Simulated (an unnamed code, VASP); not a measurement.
# H146C36O37: VASP beside the unnamed code

One calculation is typed for both programs; each brings its own data sets. How far apart do they land? The cell is taken from a series of runs on this material, whose earlier steps may have relaxed, scaled, displaced or heated it; both programs get it as it stands.

Method: plane waves, with VASP 6.6.1 beside it; PBE with D4, in the unnamed code.

## 1. The starting structure

The cell holds 219 atoms: 36 C, 37 O and 146 H. Its edges and angles: a = 13.386 Å, b = 13.386 Å, c = 13.386 Å, α = 90.0°, β = 90.0°, γ = 90.0°.

## 2. The unnamed code: single point, PBE with D4

The unnamed code runs on its default PAW (the set named soft_2) files.

A single point takes one fixed geometry, so differences don't come from the geometry; what else differs is listed under the comparison.

The input, input.yaml:

```yaml
crystal:
  lattice:
    - [13.38629, 0.0, 0.0]
    - [0.0, 13.38629, 0.0]
    - [0.0, 0.0, 13.38629]
  atoms:
    - { symbol: C, position: [0.662, 0.34722, 0.57311] }
    - { symbol: C, position: [0.5831, 0.28558, 0.51137] }
    - { symbol: O, position: [0.5989, 0.18003, 0.53759] }
    - { symbol: C, position: [0.54839, 0.1195, 0.4718] }
    - { symbol: C, position: [0.56722, 0.01249, 0.49866] }
    - { symbol: H, position: [0.73916, 0.31769, 0.56113] }
    - { symbol: H, position: [0.64326, 0.33961, 0.65349] }
    - { symbol: H, position: [0.65136, 0.42206, 0.54813] }
    - { symbol: H, position: [0.50713, 0.30585, 0.52598] }
    - { symbol: H, position: [0.59638, 0.30077, 0.43354] }
    - { symbol: H, position: [0.46394, 0.13011, 0.4762] }
    - { symbol: H, position: [0.57167, 0.13569, 0.39516] }
    - { symbol: H, position: [0.54849, 0.99627, 0.57604] }
    - { symbol: H, position: [0.52263, 0.96528, 0.44974] }
    - { symbol: H, position: [0.64052, 0.99306, 0.49504] }
    - { symbol: C, position: [0.76634, 0.81906, 0.62491] }
    - { symbol: C, position: [0.75244, 0.8721, 0.72756] }
    - { symbol: O, position: [0.83073, 0.94193, 0.74371] }
    - { symbol: C, position: [0.80117, 0.03923, 0.78054] }
    - { symbol: C, position: [0.88555, 0.11038, 0.75806] }
    - { symbol: H, position: [0.70909, 0.76028, 0.6121] }
    - { symbol: H, position: [0.84588, 0.79248, 0.61593] }
    - { symbol: H, position: [0.74838, 0.86722, 0.56157] }
    - { symbol: H, position: [0.6845, 0.90862, 0.73967] }
    - { symbol: H, position: [0.75708, 0.8136, 0.78299] }
    - { symbol: H, position: [0.72866, 0.05934, 0.7495] }
    - { symbol: H, position: [0.791, 0.04401, 0.8621] }
    - { symbol: H, position: [0.87241, 0.18293, 0.78628] }
    - { symbol: H, position: [0.95058, 0.07666, 0.78771] }
    - { symbol: H, position: [0.90168, 0.11591, 0.67897] }
[... 183 atom lines left out ...]
    - { symbol: O, position: [0.16285, 0.22933, 0.11809] }
    - { symbol: H, position: [0.19635, 0.16713, 0.14236] }
    - { symbol: H, position: [0.08917, 0.22386, 0.12913] }
    - { symbol: O, position: [0.85334, 0.67857, 0.95336] }
    - { symbol: H, position: [0.88475, 0.73974, 0.92417] }
    - { symbol: H, position: [0.89622, 0.61916, 0.93874] }
kpoints:
  mp_grid: { grid: [1, 1, 1] }
hamiltonian:
  xc: pbe
  dispersion: d4
scf:
  occupations: { method: fixed }
output:
  forces: true
  stress: true
  populations: true
  dos:
    method: { smearing: { sigma: 0.15 } }
    de: 0.1
    projected: { site_lists: { C: [C], H: [H], O: [O] } }
  eigenvalues: true
  write_density: true
  write_potential: true
  volumetric_format: npy
  elf: true
```

Command:

```
$ dft run input.yaml --threads 8 --pin off --max-ram 15872MiB --backend cpu --events-out ev --progress --plain --runs-dir out
```

Numbers of over 12 decimals in the logs are rounded to 6 here.

The log of the run:

```text
Engine: dft, x86_64-unknown-linux-gnu
Pseudopotentials: kind: paw
Pseudopotential: C, paw, valence charge 4, recommended cutoff 420 eV (normal), C.paw
Pseudopotential: O, paw, valence charge 6, recommended cutoff 420 eV (normal), O.paw
Pseudopotential: H, paw, valence charge 1, recommended cutoff 420 eV (normal), H.paw
Functional definition: PBE
  parameter kappa = 0.804
  parameter beta = 0.066725
  exchange = pbe_x(kappa = kappa, mu = beta*pi^2/3)
  correlation = pbe_c(beta = beta)
Crystal: 219 atoms, lattice volume = 2398.726 Å³
Basis set: ecut = 420 eV, 46897 PW (Γ), exchange–correlation on 180×180×180 points (8 copies of the dense FFT grid, shifted against one another)
Bands: 475, of which v1, the nominal top of the filled ones, is band 256 counted from 1 (255 counted from 0)
Symmetry: 1 space group operations
Space group: P1 (ITA 1), of the structure as read, at distance tolerance 1.3e-4 Å
k-points: 1
Non-local potential: C, projectors of the file, l = 0: 2, l = 1: 2, l = 2: 1
Non-local potential: O, projectors of the file, l = 0: 2, l = 1: 2, l = 2: 1
Non-local potential: H, projectors of the file, l = 0: 2, l = 1: 1
PAW form: soft (Blöchl's): semilocal exchange-correlation on the pseudo side does not see the compensation charge
PAW one-centre angular grid: C, 110 points (default); XC on 64 Gauss nodes
PAW one-centre angular grid: O, 110 points (default); XC on 64 Gauss nodes
PAW one-centre angular grid: H, 110 points (default); XC on 64 Gauss nodes
Initial density: superposition of atomic densities (neutral atoms: chi_scale 0, normalization atom), corrected by the library's trained network
Initial wavefunctions: pseudopotential atomic-orbital guess
Functional: x = pbe(κ = 0.804, μ = 0.219515), c = pbe(β = 0.066725)
SCF iter   1: F=—  HF=-32372.044624 eV  |F-HF|=—  |Δ(HF+E_count)|=         —  Δρ=3.71e-3  dr2=5.29e-1  ethr=1.77e-3  ⟨swp⟩=5.0  Hψ=1650  notcnv=0  defer=217
preconditioner: auto → Resta (q_TF=auto, 2.109 Å⁻¹)  ε∞=2.1  [insulator: Δε(μ)=4.488 eV  Ē_g=16.092 eV  n_scr=388 (ndim 8)  ℏωp=16.9 eV  f_vac=0.297  ε∞_Penn≈2.1]
SCF iter   2: F=—  HF=-32371.923378 eV  |F-HF|=—  |Δ(HF+E_count)|=   1.21e-1  Δρ=1.88e-3  dr2=1.22e-1  ethr=1.03e-4  ⟨swp⟩=2.0  Hψ=588  notcnv=0  defer=217
SCF iter   3: F=—  HF=-32371.909657 eV  |F-HF|=—  |Δ(HF+E_count)|=   1.37e-2  Δρ=1.01e-3  dr2=2.96e-2  ethr=2.38e-5  ⟨swp⟩=3.0  Hψ=515  notcnv=0  defer=217
SCF iter   4: F=—  HF=-32371.905382 eV  |F-HF|=—  |Δ(HF+E_count)|=   4.27e-3  Δρ=3.68e-4  dr2=3.84e-3  ethr=5.78e-6  ⟨swp⟩=3.0  Hψ=522  notcnv=0  defer=217
SCF iter   5: F=—  HF=-32371.904715 eV  |F-HF|=—  |Δ(HF+E_count)|=   6.67e-4  Δρ=1.12e-4  dr2=3.76e-4  ethr=7.51e-7  ⟨swp⟩=2.0  Hψ=803  notcnv=0  defer=214
SCF iter   6: F=—  HF=-32371.904612 eV  |F-HF|=—  |Δ(HF+E_count)|=   1.03e-4  Δρ=5.82e-5  dr2=6.43e-5  ethr=7.34e-8  ⟨swp⟩=2.0  Hψ=522  notcnv=0  defer=217
SCF iter   7: F=—  HF=-32371.904906 eV  |F-HF|=—  |Δ(HF+E_count)|=   2.94e-4  Δρ=1.83e-5  dr2=7.33e-6  ethr=1.26e-8  ⟨swp⟩=2.0  Hψ=732  notcnv=0  defer=212
SCF iter   8: F=—  HF=-32371.904905 eV  |F-HF|=—  |Δ(HF+E_count)|=   1.30e-6  Δρ=4.85e-6  dr2=6.45e-7  ethr=1.43e-9  ⟨swp⟩=2.0  Hψ=520  notcnv=0  defer=216
SCF iter   9: F=—  HF=-32371.904905 eV  |F-HF|=—  |Δ(HF+E_count)|=   1.08e-7  Δρ=2.34e-6  dr2=1.21e-7  ethr=1.95e-11  ⟨swp⟩=21.0  Hψ=4760  notcnv=0
SCF iter  10: F=-32371.904904 eV  HF=-32371.904904 eV  |F-HF|=6.97e-9  |Δ(HF+E_count)|=   3.32e-8  Δρ=7.47e-7  dr2=1.33e-8  ethr=1.95e-11  ⟨swp⟩=10.0  Hψ=2605  notcnv=0
SCF 1 converged in 10 iterations: F = -32371.904904 eV  dr2 = 1.33e-8
  greatest PAW one-centre occupation: 0.864 electrons in one spin orbital (limit 2), on the O atom at site 77 (counted from 0), in its partial waves of l = 0
[...]
--- Löwdin populations: 219 sites ---
  site symbol       q [e]
     0      C      4.4420
     1      C      4.0553
     2      O      6.3457
     3      C      4.0130
     4      C      4.4858
     5      H      0.8013
     6      H      0.8141
     7      H      0.8091
     8      H      0.8307
     9      H      0.8299
    10      H      0.8713
    11      H      0.8423
    12      H      0.8131
    13      H      0.8024
    14      H      0.7874
    15      C      4.4497
    16      C      4.0694
    17      O      6.3291
    18      C      4.0536
    19      C      4.4775
    20      H      0.8048
    21      H      0.8045
    22      H      0.8306
    23      H      0.8139
[...]
211      H      0.6101
   212      H      0.6045
   213      O      6.7559
   214      H      0.6234
   215      H      0.6246
   216      O      6.6979
   217      H      0.6216
   218      H      0.6247
  spilling = 0.012889 (of n_electrons = 512.000000)
```

Elapsed: 18 s, on 8 threads of Intel Xeon Platinum 8488C (Sapphire Rapids), shared host; peak memory 3.3 GiB.

## 3. VASP: single point, PBE with D4

The same cell, functional and mesh now go to VASP, with its own data sets.

Lines of VASP's logs that name or quote its potential files are left out.

The input, INCAR:

```
SYSTEM = H146C36O37
PREC = Accurate
ENCUT = 600
EDIFF = 1E-06
NELM = 120
ISMEAR = 0
SIGMA = 0.01
LREAL = Auto
ALGO = Normal
GGA = PE
IVDW = 13
NBANDS = 416
LORBIT = 11
LWAVE = .FALSE.
LCHARG = .FALSE.
ISIF = 2
LASPH = .TRUE.
GGA_COMPAT = .FALSE.
EFERMI = MIDGAP
NCORE = 4
```

The input, POSCAR:

```
H146C36O37
1.0
   13.3862900000      0.0000000000      0.0000000000
    0.0000000000     13.3862900000      0.0000000000
    0.0000000000      0.0000000000     13.3862900000
C O H
36 37 146
Direct
    0.6620000000      0.3472200000      0.5731100000
    0.5831000000      0.2855800000      0.5113700000
    0.5483900000      0.1195000000      0.4718000000
    0.5672200000      0.0124900000      0.4986600000
    0.7663400000      0.8190600000      0.6249100000
    0.7524400000      0.8721000000      0.7275600000
    0.8011700000      0.0392300000      0.7805400000
    0.8855500000      0.1103800000      0.7580600000
    0.0625200000      0.5549800000      0.8057000000
    0.0548200000      0.4928100000      0.8967800000
    0.9390600000      0.4335000000      0.0063800000
    0.8544700000      0.4688900000      0.0723700000
    0.1931600000      0.9741500000      0.8619400000
    0.1819700000      0.8592300000      0.8689100000
    0.2245900000      0.7939600000      0.7218200000
    0.1870900000      0.7415800000      0.6284200000
    0.4590600000      0.5119100000      0.4984200000
    0.3663300000      0.4952700000      0.4388800000
    0.1999400000      0.4523900000      0.4626600000
    0.1246900000      0.4729400000      0.5443400000
    0.4562000000      0.0149900000      0.8044800000
    0.4783300000      0.1004400000      0.8697700000
    0.5773900000      0.1379200000      0.0064700000
    0.6176100000      0.0927400000      0.1044100000
    0.2714200000      0.1844400000      0.5096500000
    0.2559400000      0.0874400000      0.5713000000
    0.0935300000      0.0322100000      0.5642600000
    0.0240400000      0.9536300000      0.5119700000
    0.2107500000      0.2542100000      0.8326500000
    0.2802800000      0.3044000000      0.9032600000
[... 183 atom lines left out ...]
    0.6469400000      0.5603300000      0.6504300000
    0.7117900000      0.5900800000      0.7493800000
    0.1963500000      0.1671300000      0.1423600000
    0.0891700000      0.2238600000      0.1291300000
    0.8847500000      0.7397400000      0.9241700000
    0.8962200000      0.6191600000      0.9387400000
```

The input, KPOINTS:

```
Automatic mesh
0
Gamma
1 1 1
0 0 0
```

PAW data sets: C, O and H (PBE family, release 64).

Command:

```
$ mpirun -np 16 vasp_gam
```

The log of the run:

```text
[banner, memory and clock lines left out]
running   16 mpi-ranks, on    1 nodes
[...]
LDA part: xc-table for (Slater+PW92), standard interpolation
 POSCAR, INCAR and KPOINTS ok, starting setup
[...]
entering main loop
       N       E                     dE             d eps       ncg     rms          rms(c)
DAV:   1     0.407469630268E+04    0.40747E+04   -0.27672E+05   848   0.125E+03
DAV:   2    -0.686597063394E+03   -0.47613E+04   -0.44840E+04  1048   0.282E+02
DAV:   3    -0.122134824261E+04   -0.53475E+03   -0.53019E+03  1048   0.971E+01
DAV:   4    -0.123348574536E+04   -0.12138E+02   -0.12092E+02  1056   0.163E+01
[...]
DAV:  19    -0.112045976280E+04    0.57565E-05   -0.63415E-06  1000   0.691E-03    0.275E-03
DAV:  20    -0.112045976100E+04    0.17933E-05   -0.33411E-06   888   0.450E-03    0.266E-03
DAV:  21    -0.112045976057E+04    0.43903E-06   -0.91149E-07   776   0.276E-03
   1 F= -.11274592E+04 E0= -.11274592E+04  d E =0.000000E+00
```

Parts of OUTCAR (step 3):

```text
  FREE ENERGIE OF THE ION-ELECTRON SYSTEM (eV)
  ---------------------------------------------------
  free  energy   TOTEN  =     -1127.4592134649 eV

  energy  without entropy=    -1127.4592134649  energy(sigma->0) =    -1127.45921346
```

The run ends at a pressure of 0.15 GPa, with forces up to 5.1 eV/Å.

## 4. Side by side

Known differences besides the potentials themselves: fixed occupations in the unnamed code, narrow Gaussian smearing in VASP; the cutoff is 420 eV in the unnamed code and 600 eV in VASP (PREC = Accurate, projectors in real space). Total energies have different zeros and are not compared.

Compared:

```tsv
quantity	unnamed code	VASP	difference
pressure (GPa)	0.18	0.15	+0.03
gap on the k mesh (eV)	4.021	4.015	+0.006
```

Forces on 9 of the 219 atoms, those with the largest forces and the largest differences (eV/Å; atoms numbered as in POSCAR):

```tsv
atom	unnamed code x, y, z	VASP x, y, z
C3	-1.615, -0.789, -0.099	-1.690, -0.900, -0.199
C14	-1.025, 2.828, 0.845	-0.972, 2.887, 1.003
C24	2.549, 0.014, -2.118	2.541, 0.013, -2.110
C33	-4.945, -1.113, 0.809	-4.922, -1.107, 0.810
C35	-0.191, 1.038, -3.194	-0.250, 0.941, -3.153
O40	1.075, -0.094, -1.903	0.918, -0.128, -1.976
H83	3.254, -0.744, -0.629	3.260, -0.746, -0.628
H156	3.639, 1.261, -0.128	3.640, 1.261, -0.128
H159	-0.513, -0.303, 4.138	-0.514, -0.301, 4.136
```

The forces differ by 39 meV/Å r.m.s., which is 4.9 % of the r.m.s. force of 0.791 eV/Å (both taken over all components). A gap on the mesh is an upper bound, since the band edges may lie between its points.

## 5. Outcome

| Property | Result |
| --- | --- |
| r.m.s. force difference (single point, PBE with D4) | 4.9 % of the r.m.s. force |

The r.m.s. force difference is 4.9 % of the r.m.s. force (single point, PBE with D4), beyond the 3 % picked in this series as the mark of a large difference. What causes the difference of the single point, PBE with D4 pair stays open here. How closely two codes agree says nothing of how well the functional describes the real material.

[Lines on the potential files, build, host, timing and source positions are cut from VASP's logs without a mark.]

[Logs are printed without paths, hosts, clocks, repeated set-up lines and the standing remarks that a program may print on its own settings, such as how far it seeks lower states.]

[Hosts, paths, dates, database ids (printed as entryN), source tags and the programs' standing remarks are cut or masked in the printed files.]

[VASP runs that did not converge can be left out without a line of their own.]
